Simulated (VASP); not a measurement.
Consider the following.

```yaml
crystal:
  lattice:
    - [0.00000, 2.39409, 2.39409]
    - [2.39409, 0.00000, 2.39409]
    - [2.39409, 2.39409, 0.00000]
  atoms:
    - { symbol: Zr, position: [0.00000, 0.00000, 0.00000] }
    - { symbol: H, position: [0.75000, 0.75000, 0.75000] }
    - { symbol: H, position: [0.25000, 0.25000, 0.25000] }
```

These are r2SCAN meta-GGA, VASP's PBE PAW potentials (set 64) (plane waves; VASP 6.6.1) values and carry that method's errors. Run with 480 eV cut-off, 10×10×10 Γ-centred mesh, first-order Methfessel-Paxton smearing of 0.10 eV, potentials Zr_sv H.

Each row applies one change to this cell, which was relaxed at other settings and keeps the small stress of the first row; at a fixed cut-off the stress holds a Pulay part, so it need not integrate to ΔE exactly. Stress is in GPa, positive when the cell is compressed.

```
change                                 ΔE (meV/atom)         σxx         σyy         σzz  largest shear component, with its sign (GPa)  largest force (eV/Å)
-------------------------------------  -------------  ----------  ----------  ----------  --------------------------------------------  --------------------
none                                             0.0        0.79        0.79        0.79                                          0.00                 0.000
isotropic strain of +1.5 %                       5.3       -5.07       -5.07       -5.07                                          0.00                 0.000
atom 3 (H) moved by -0.025 Å along z             0.5        0.80        0.80        0.81                                          0.57                 0.122
isotropic strain of -3.0 %                      41.4       16.40       16.40       16.40                                          0.00                 0.000
atom 1 (Zr) moved by -0.100 Å along z     (withheld)  (withheld)  (withheld)  (withheld)                                    (withheld)            (withheld)
isotropic strain of -4.0 %                (withheld)  (withheld)  (withheld)  (withheld)                                    (withheld)            (withheld)
```

Problem. Complete the blanks.

Solution. 
- atom 1 (Zr) moved by -0.100 Å along z, ΔE (meV/atom): 13.5
- atom 1 (Zr) moved by -0.100 Å along z, σxx: 1.25
- atom 1 (Zr) moved by -0.100 Å along z, σyy: 1.25
- atom 1 (Zr) moved by -0.100 Å along z, σzz: 1.46
- atom 1 (Zr) moved by -0.100 Å along z, largest shear component, with its sign (GPa): 0.00
- atom 1 (Zr) moved by -0.100 Å along z, largest force (eV/Å): 0.797
- isotropic strain of -4.0 %, ΔE (meV/atom): 73.2
- isotropic strain of -4.0 %, σxx: 23.00
- isotropic strain of -4.0 %, σyy: 23.00
- isotropic strain of -4.0 %, σzz: 23.00
- isotropic strain of -4.0 %, largest shear component, with its sign (GPa): 0.00
- isotropic strain of -4.0 %, largest force (eV/Å): 0.000

Failed runs are left out, and for metals the shear rows, which the mesh's noise covers.

The structure comes from a computed database's ZrH2 entry (Fm-3m); how it stands against other phases isn't given here.
